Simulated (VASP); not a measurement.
# CsCrBr3 (Pm-3m) in VASP: further runs, part 2 of 2

VASP 6.6.1.

**3. Relaxation of cell and atoms, LDA**

This run uses another cell than the first one, of 32.64 Å³/atom, 1.306 times its volume.

Contents of INCAR:

```
SYSTEM = CsCrBr3
PREC = Accurate ; ENCUT = 600
EDIFF = 1E-7 ; ISMEAR = -1
SIGMA = 0.02 ; LREAL = .FALSE.
LASPH = .TRUE. ; NELM = 80
ALGO = Normal ; ISIF = 3
LWAVE = .FALSE. ; LCHARG = .FALSE.
IBRION = 2 ; NSW = 100
EDIFFG = -0.01
```

Contents of KPOINTS:

```
regular mesh
0
G
  4 4 4
  0 0 0
```

Contents of POSCAR:

```
CsCrBr3
1.0
    5.4648000000      0.0000000000      0.0000000000
    0.0000000000      5.4648000000      0.0000000000
    0.0000000000      0.0000000000      5.4648000000
Cs Cr Br
1 1 3
Direct
    0.0000000000      0.0000000000      0.0000000000
    0.5000000000      0.5000000000      0.5000000000
    0.5000000000      0.5000000000      0.0000000000
    0.5000000000      0.0000000000      0.5000000000
    0.0000000000      0.5000000000      0.5000000000
```

Potentials or basis: VASP PAW LDA potentials, release 64 (Cs_sv, Cr_pv, Br).

Launch:

```bash
cat potpaw_LDA.64/Cs_sv/POTCAR potpaw_LDA.64/Cr_pv/POTCAR potpaw_LDA.64/Br/POTCAR > POTCAR
mpirun -np 1 vasp_std > vasp.out
```

OUTCAR:

```text
SYSTEM = CsCrBr3
   PREC = Accurate
   ENCUT = 600
   EDIFF = 1E-7
   ISMEAR = -1
   LREAL = .FALSE.
   LASPH = .TRUE.
   NELM = 80
   ISIF = 3
   IBRION = 2
   NSW = 100
   EDIFFG = -0.01

 ion  position               nearest neighbor table
   1  0.000  0.000  0.000-
   2  0.500  0.500  0.500-   3 2.73   4 2.73   5 2.73   3 2.73   4 2.73   5 2.73
   3  0.500  0.500  0.000-   2 2.73   2 2.73
   4  0.500  0.000  0.500-   2 2.73   2 2.73
   5  0.000  0.500  0.500-   2 2.73   2 2.73

  LATTYP: Found a simple cubic cell.
 ALAT       =     5.4648000000

  Lattice vectors:

 A1 = (   5.4648000000,   0.0000000000,   0.0000000000)
 A2 = (   0.0000000000,   5.4648000000,   0.0000000000)
 A3 = (   0.0000000000,   0.0000000000,   5.4648000000)

Analysis of symmetry for initial positions (statically):
=====================================================================
 Subroutine PRICEL returns:
 Original cell was already a primitive cell.

 Routine SETGRP: Setting up the symmetry group for a
 simple cubic supercell.

 Subroutine GETGRP returns: Found 48 space group operations
 (whereof 48 operations were pure point group operations)
 out of a pool of 48 trial point group operations.

The static configuration has the point symmetry O_h .

Analysis of symmetry for dynamics (positions and initial velocities):
=====================================================================
 Subroutine PRICEL returns:
 Original cell was already a primitive cell.

 Routine SETGRP: Setting up the symmetry group for a
 simple cubic supercell.

 Subroutine GETGRP returns: Found 48 space group operations
 (whereof 48 operations were pure point group operations)
 out of a pool of 48 trial point group operations.

The dynamic configuration has the point symmetry O_h .

 Subroutine INISYM returns: Found 48 space group operations
 (whereof 48 operations are pure point group operations),
 and found     1 'primitive' translations

----------------------------------------------------------------------------------------

[... 109 lines left out ...]
   LHFCALC =     F    Hartree Fock is set to
   AEXX    =    0.0000 exact exchange contribution
   IVDW    =     0    specifies the selected vdW correction
   LEPSILON=     F    determine dielectric tensor
   LRPA    =     F    only Hartree local field effects (RPA)
 conjugate gradient relaxation of ions
 non-spin polarized calculation
  energy-cutoff  :      600.00
  volume of cell :      163.20
 maximum number of plane-waves:      5520
 NGX is ok and might be reduce to    48
   NGX = 21   NGY = 21   NGZ = 21

--------------------------------------- Ionic step        1  -------------------------------------------

 number of electron      41.9999998 magnetization

 Free energy of the ion-electron system (eV)
  ---------------------------------------------------
  ext. energy  EPLUGINS =         0.00000000
  ---------------------------------------------------
  free energy    TOTEN  =       -20.58465007 eV

  energy without entropy =      -20.55941218  energy(sigma->0) =      -20.57203113

------------------------ aborting loop because EDIFF is reached ----------------------------------------

  FORCE on cell =-STRESS in cart. coord.  units (eV):
  Direction    XX          YY          ZZ          XY          YZ          ZX
  --------------------------------------------------------------------------------------
  -------------------------------------------------------------------------------------
  Total       -6.9383234     -6.9383234     -6.9383234     -0.0000000     -0.0000000      0.0000000
  in kB      -68.1149280    -68.1149280    -68.1149280     -0.0000000     -0.0000000      0.0000000
  external PRESSURE =     -68.1149280 kB  Pullay stress =       0.0000000 kB
[... 26 lines left out ...]
--------------------------------------- Ionic step        2  -------------------------------------------

 number of electron      41.9999989 magnetization

 E-fermi :   3.7984     XC(G=0):  -9.6755

 val. band max:        3.7967987330   @ k =   0.2500   0.2500   0.0000
 cond. band min:       3.8127931401   @ k =   0.5000   0.2500   0.0000
 fundamental gap:      0.0159944071
 Fermi energy:         3.7983868517

 k-point     1 :       0.0000    0.0000    0.0000
  band No.  band energies     occupation
      1     -38.9370      2.00000
      2     -38.9370      2.00000
      3     -38.9370      2.00000
      4     -17.6126      2.00000
      5     -12.5341      2.00000
      6     -11.6705      2.00000
[... 385 lines left out ...]
--------------------------------------- Ionic step        5  -------------------------------------------

 number of electron      42.0000010 magnetization

 Free energy of the ion-electron system (eV)
  ---------------------------------------------------
  ext. energy  EPLUGINS =         0.00000000
  ---------------------------------------------------
  free energy    TOTEN  =       -21.63462840 eV

  energy without entropy =      -21.62356703  energy(sigma->0) =      -21.62909772

 E-fermi :   4.3527     XC(G=0):  -9.9334

 val. band max:        4.2635149133   @ k =   0.5000   0.2500   0.2500
 cond. band min:       4.3529341572   @ k =   0.2500   0.2500   0.0000
 fundamental gap:      0.0894192439
 Fermi energy:         4.3526753631

 k-point     1 :       0.0000    0.0000    0.0000
  band No.  band energies     occupation
      1     -38.4064      2.00000
      2     -38.4064      2.00000
      3     -38.4064      2.00000
      4     -17.1117      2.00000
      5     -12.2546      2.00000
      6     -11.2855      2.00000
[... 301 lines left out ...]
  FREE ENERGIE OF THE ION-ELECTRON SYSTEM (eV)
  ---------------------------------------------------
  free  energy   TOTEN  =       -21.6346284036 eV

  energy  without entropy=      -21.6235670273  energy(sigma->0) =      -21.62909772

 reached required accuracy - stopping structural energy minimisation
```

It took 2.3 min on 1 thread of Intel Xeon Platinum 8488C (Sapphire Rapids), shared host; peak memory 0.29 GiB.

What came out:

```
Free energy                            : -21.6346 eV
Relaxed volume                         : 25.06 Å³/atom
Relaxed cell                           : a = 5.004 Å, b = 5.004 Å, c = 5.004 Å, α = 90.00°, β = 90.00°, γ = 90.00°
Space group after relaxing (to 0.05 Å) : Pm-3m (No. 221)
Energy gained by relaxing              : 210.0 meV/atom
Ionic steps                            : 5
Pressure after relaxing                : 0.0 GPa
Band gap on the k mesh                 : none (metal or under the smearing width)
```

The path:
| step | energy change (eV) | largest force (eV/Å) | pressure (GPa) | volume (Å³) |
| --- | --- | --- | --- | --- |
| 1 | 0.0000 | 0.0000 | -6.81 | 163.20 |
| 2 | -0.9902 | 0.0000 | -2.46 | 132.57 |
| 3 | -1.0498 | 0.0000 | -0.17 | 125.65 |
| 4 | -1.0499 | 0.0000 | 0.11 | 124.97 |
| 5 | -1.0500 | 0.0000 | -0.03 | 125.28 |

Final structure:
```
Cs Cr Br
1.0
     5.00379    0.00000    0.00000
     0.00000    5.00379    0.00000
     0.00000    0.00000    5.00379
Cs Cr Br
1 1 3
Direct
  0.00000 0.00000 0.00000
  0.50000 0.50000 0.50000
  0.50000 0.50000 0.00000
  0.50000 0.00000 0.50000
  0.00000 0.50000 0.50000
```

Levels at points of the mesh, in eV from the Fermi level:
```
           k point  band 16  band 17  band 18  band 19  band 20  band 21  band 22  band 23  band 24  band 25
(0.00, 0.00, 0.00)    -3.30    -2.43    -2.43    -2.43    -0.89    -0.89    -0.89    -0.21    -0.21     2.53
(0.50, 0.00, 0.00)    -3.86    -3.78    -2.98    -2.98    -0.84    -0.20     0.13     0.13     0.54     4.67
(0.50, 0.50, 0.00)    -4.30    -3.41    -3.41    -2.23     0.06     0.11     0.11     0.27     2.65     5.24
(0.50, 0.50, 0.50)    -4.55    -2.18    -2.18    -2.18     0.39     0.39     0.39     2.66     2.66     3.68
```

Caveat: the volume moved by over 15 % at a fixed basis, so the end points are rough; the run has no spin polarisation; semilocal functionals often make such compounds metallic where correlation or magnetic order opens a gap, which also shifts bond lengths.
